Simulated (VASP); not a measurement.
# Li3C2 (C2/m) in VASP: notebook

The runs below take Li3C2 through single point, with PBE.

Everything below comes from runs of VASP 6.6.1. Logs are shortened: lines on timing, memory, paths and dates and some standing lists are left out, and cuts for length are marked.

## (1) The crystal as given

Symmetry: C2/m, No. 12, monoclinic system. Conventional cell: a = 8.081 Å, b = 2.567 Å, c = 6.309 Å, α = 90.00°, β = 108.30°, γ = 90.00°. Around Li (site symmetry m) lie 3 C at 2.10 to 2.18 Å. Around Li (site symmetry 2/m) lie 6 C at 2.23 to 2.25 Å. C (site symmetry m) is surrounded by 2 C at 1.43 Å.

The cell was built by a generator and needn't be a form met in nature.

## (2) Single point, PBE

INCAR

```
PREC     = Accurate       # precision mode
ENCUT    = 520            # plane-wave cutoff, eV
EDIFF    = 1E-7           # SCF threshold, eV
ISMEAR   = 0              # smearing method
SIGMA    = 0.1            # smearing width, eV
LREAL    = F              # projectors in reciprocal space
LASPH    = T              # aspherical terms in the spheres
NELM     = 100            # most SCF steps
ALGO     = Fast           # electronic algorithm
ISIF     = 2              # what is computed and relaxed
LWAVE    = F              # write WAVECAR
LCHARG   = F              # write CHGCAR
GGA      = PE             # functional
NBANDS   = 16             # bands
```

KPOINTS

```
regular mesh
0
Gamma
  16 16 6
```

POSCAR

```
Li3C2
1.0
    4.0398686563     -1.2834826347      0.0707629558
    4.0398686563      1.2834826347      0.0707629558
   -2.0851784037      0.0000000000      5.9547646923
Li C
3 2
Direct
    0.1824044164      0.1824044164      0.1808694813
    0.8175955836      0.8175955836      0.8191305187
    0.5000000000      0.5000000000      0.5000000000
    0.7638346966      0.7638346966      0.4578519743
    0.2361653034      0.2361653034      0.5421480257
```

Potentials or basis: VASP PAW PBE potentials, release 64 (Li_sv, C).

The run is started by

```
> cat potpaw_PBE.64/Li_sv/POTCAR potpaw_PBE.64/C/POTCAR > POTCAR
> mpirun -np 1 vasp_std > vasp.out
```

OUTCAR:

```text
PREC = Accurate
   ENCUT = 520
   EDIFF = 1E-7
   ISMEAR = 0
   LREAL = F
   LASPH = T
   NELM = 100
   ISIF = 2
   GGA = PE

 ion  position               nearest neighbor table
   1  0.182  0.182  0.181-   4 2.10   4 2.10   5 2.18
   2  0.818  0.818  0.819-   5 2.10   5 2.10   4 2.18
   3  0.500  0.500  0.500-   4 2.23   5 2.23   5 2.25   5 2.25   4 2.25   4 2.25
   4  0.764  0.764  0.458-   5 1.43   5 1.43   1 2.10   1 2.10   2 2.18   3 2.23   3 2.25   3 2.25

   5  0.236  0.236  0.542-   4 1.43   4 1.43   2 2.10   2 2.10   1 2.18   3 2.23   3 2.25   3 2.25

  LATTYP: Found a base centered monoclinic cell.
 ALAT       =     8.0809767123
 B/A-ratio  =     0.3176553232
 C/A-ratio  =     0.7807588467
 COS(beta)  =    -0.3139130950

  Lattice vectors:

 A1 = (   4.0398686563,  -1.2834826347,   0.0707629558)
 A2 = (   4.0398686563,   1.2834826347,   0.0707629558)
 A3 = (  -2.0851784037,   0.0000000000,   5.9547646923)

Analysis of symmetry for initial positions (statically):
=====================================================================
 Subroutine PRICEL returns:
 Original cell was already a primitive cell.

 Routine SETGRP: Setting up the symmetry group for a
 base centered monoclinic supercell.

 Subroutine GETGRP returns: Found  4 space group operations
 (whereof  4 operations were pure point group operations)
 out of a pool of  4 trial point group operations.

The static configuration has the point symmetry C_2h.

Analysis of symmetry for dynamics (positions and initial velocities):
=====================================================================
 Subroutine PRICEL returns:
 Original cell was already a primitive cell.

 Routine SETGRP: Setting up the symmetry group for a
 base centered monoclinic supercell.

 Subroutine GETGRP returns: Found  4 space group operations
 (whereof  4 operations were pure point group operations)
 out of a pool of  4 trial point group operations.

The dynamic configuration has the point symmetry C_2h.

 Subroutine INISYM returns: Found  4 space group operations
 (whereof  4 operations are pure point group operations),
 and found     1 'primitive' translations

----------------------------------------------------------------------------------------

                                     Primitive cell
[... 99 lines left out ...]
   EDIFFG = 0.1E-05   stopping-criterion for IOM
   NSW    =      0    number of steps for IOM
   IBRION =     -1    ionic relax: 0-MD 1-quasi-New 2-CG
   NFREE  =      0    steps in history (QN), initial steepest desc. (CG)
   ISIF   =      2    stress and relaxation
   ISYM   =      2    0-nonsym 1-usesym 2-fastsym
   POTIM  = 0.5000    time-step for ionic-motion
   TEBEG  =    0.0;   TEEND  =   0.0 temperature during run
   PSTRESS=    0.0 pullay stress
   NELECT =      17.0000    total number of electrons
   NUPDOWN=      -1.0000    fix difference up-down
   EMIN   =  10.00;   EMAX   =-10.00  energy-range for DOS
   EFERMI =   0.00;   METHOD = LEGACY
   ISMEAR =     0;   SIGMA  =   0.10  broadening in eV -4-tet -1-fermi 0-gaus
   EFERMI_NEDOS =   21; number of points for ismear=-14 and -15
   IALGO  =     68    algorithm
   IMIX   =      4    mixing-type and parameters
     AMIX     =   0.40;   BMIX     =  1.00
     AMIX_MAG =   1.60;   BMIX_MAG =  1.00
  volume/ion in A,a.u.               =      12.43        83.86
  Fermi-wavevector in a.u.,A,eV,Ry     =   1.062809  2.008418 15.368643  1.129563
  Thomas-Fermi vector in A             =   2.198273
   LORBIT       =      0    0 simple, 1 ext, 2 COOP (PROOUT), +10 PAW based schemes
   GGA     = PE    functional components
   LHFCALC =     F    Hartree Fock is set to
   AEXX    =    0.0000 exact exchange contribution
   IVDW    =     0    specifies the selected vdW correction
   LEPSILON=     F    determine dielectric tensor
   LRPA    =     F    only Hartree local field effects (RPA)
 non-spin polarized calculation
 RMM-DIIS sequential band-by-band and
 Gauss-broadening in eV      SIGMA  =   0.10
  energy-cutoff  :      520.00
  volume of cell :       62.13
 maximum number of plane-waves:      1691
   NGX = 15   NGY = 15   NGZ = 23

 number of electron      16.9999997 magnetization

 Free energy of the ion-electron system (eV)
  ---------------------------------------------------
  ext. energy  EPLUGINS =         0.00000000
  ---------------------------------------------------
  free energy    TOTEN  =       -23.73026362 eV

  energy without entropy =      -23.72542184  energy(sigma->0) =      -23.72784273

 E-fermi :   2.7043     XC(G=0):  -8.4033

 val. band max:        2.6999003823   @ k =   0.2500   0.1250   0.3333
 cond. band min:       2.7127092037   @ k =  -0.2500   0.0000   0.3333
 fundamental gap:      0.0128088213
 Fermi energy:         2.7043007694

 k-point     1 :       0.0000    0.0000    0.0000
  band No.  band energies     occupation
      1     -43.7199      2.00000
      2     -43.7069      2.00000
      3     -43.6731      2.00000
      4     -14.3732      2.00000
      5      -4.3170      2.00000
      6      -3.7759      2.00000
[... 433 lines left out ...]
      3     -43.6675      2.00000
      4     -14.1355      2.00000
      5      -4.3706      2.00000
      6      -3.9536      2.00000
[... 8 lines left out ...]
     15      10.8242      0.00000
     16      12.9423      0.00000

 [... further k-points ...]

------------------------ aborting loop because EDIFF is reached ----------------------------------------

  FORCE on cell =-STRESS in cart. coord.  units (eV):
  Direction    XX          YY          ZZ          XY          YZ          ZX
  --------------------------------------------------------------------------------------
  -------------------------------------------------------------------------------------
  Total       -0.0340489      0.1053152     -0.0166508      0.0000000      0.0000000     -0.0098815
  in kB       -0.8780223      2.7157776     -0.4293757      0.0000000      0.0000000     -0.2548166
  external PRESSURE =       0.4694599 kB  Pullay stress =       0.0000000 kB

 VOLUME and BASIS-vectors are now :
 -----------------------------------------------------------------------------
  energy-cutoff  :      520.00
  volume of cell :       62.13
      direct lattice vectors                 reciprocal lattice vectors
     4.039868656 -1.283482635  0.070762956     0.123011891 -0.389565068  0.043075042
     4.039868656  1.283482635  0.070762956     0.123011891  0.389565068  0.043075042
    -2.085178404  0.000000000  5.954764692    -0.002923603  0.000000000  0.166908991

 POSITION                                       TOTAL-FORCE (eV/Angst)
 -----------------------------------------------------------------------------------
      1.09663      0.00000      1.10285        -0.000925      0.000000     -0.008669
      4.89792      0.00000      4.99344         0.000925      0.000000      0.008669
      2.99728      0.00000      3.04815         0.000000      0.000000      0.000000
      5.21688      0.00000      2.83450         0.020351      0.000000     -0.017977
      0.77768      0.00000      3.26179        -0.020351      0.000000      0.017977
 -----------------------------------------------------------------------------------
    total drift:                                0.000000     -0.000000     -0.000000

  FREE ENERGIE OF THE ION-ELECTRON SYSTEM (eV)
  ---------------------------------------------------
  free  energy   TOTEN  =       -23.7302636238 eV

  energy  without entropy=      -23.7254218383  energy(sigma->0) =      -23.72784273
```

Run time: 7.5 min. Hardware: 1 thread of Intel Xeon 6975P-C (Granite Rapids), shared host; peak memory 0.45 GiB.

What came out:

| Item | Value |
| --- | --- |
| Free energy | -23.7303 eV |
| Largest force | 0.027 eV/Å |
| Band gap on the k mesh | none (metal or under the smearing width) |

Forces on the atoms (eV/Å):
```
Li  -0.001  0.000 -0.009
Li   0.001  0.000  0.009
Li   0.000  0.000  0.000
C    0.020  0.000 -0.018
C   -0.020  0.000  0.018
```

Caveat: the cutoff is under 1.25 times the usual one of these potentials, so pressure, stress and relaxed cells hold a basis-set (Pulay) error.

## (3) Single point, PBE

INCAR

```
ALGO = Fast ; EDIFF = 1E-7
ENCUT = 520 ; GGA = PE
ISIF = 2 ; ISMEAR = 0
LASPH = True ; LCHARG = False
LREAL = False ; LWAVE = False
NBANDS = 16 ; NELM = 100
PREC = Accurate ; SIGMA = 0.1
```

KPOINTS

```
k-points
0
Gamma
  16 16 6
```

POSCAR is that of step 2.

Potentials or basis: VASP PAW PBE potentials, release 64 (Li_sv, C).

The run is started by

```
> cat potpaw_PBE.64/Li_sv/POTCAR potpaw_PBE.64/C/POTCAR > POTCAR
> mpirun -np 1 vasp_std > vasp.out
```

Wall time 12 min (1 thread of AMD EPYC 9R45 (Zen 5), shared host); peak memory 0.43 GiB.

The run converged. Its results:

| Item | Value |
| --- | --- |
| Free energy | -23.7303 eV |
| Largest force | 0.027 eV/Å |
| Band gap on the k mesh | none (metal or under the smearing width) |

Forces on the atoms (eV/Å):
```
Li  -0.001  0.000 -0.009
Li   0.001  0.000  0.009
Li   0.000  0.000  0.000
C    0.020  0.000 -0.018
C   -0.020  0.000  0.018
```

Levels at points of the mesh, in eV from the Fermi level:
```csv
k point,band 7,band 8,band 9,band 10,band 11,band 12
"(0.00, 0.00, 0.00)",-5.96,-2.67,0.88,2.80,3.33,3.88
"(0.50, 0.00, 0.00)",-3.39,-2.46,-1.57,3.09,3.77,5.14
"(0.50, 0.50, 0.00)",-5.98,-1.69,-0.22,2.01,2.45,5.12
"(0.00, 0.00, 0.50)",-5.96,-1.76,-0.77,3.49,3.97,4.46
"(0.50, 0.00, 0.50)",-3.33,-2.52,-1.52,3.04,3.93,5.66
"(0.50, 0.50, 0.50)",-5.98,-1.48,-0.14,0.48,4.81,4.86
```

Caveat: the cutoff is under 1.25 times the usual one of these potentials, so pressure, stress and relaxed cells hold a basis-set (Pulay) error.
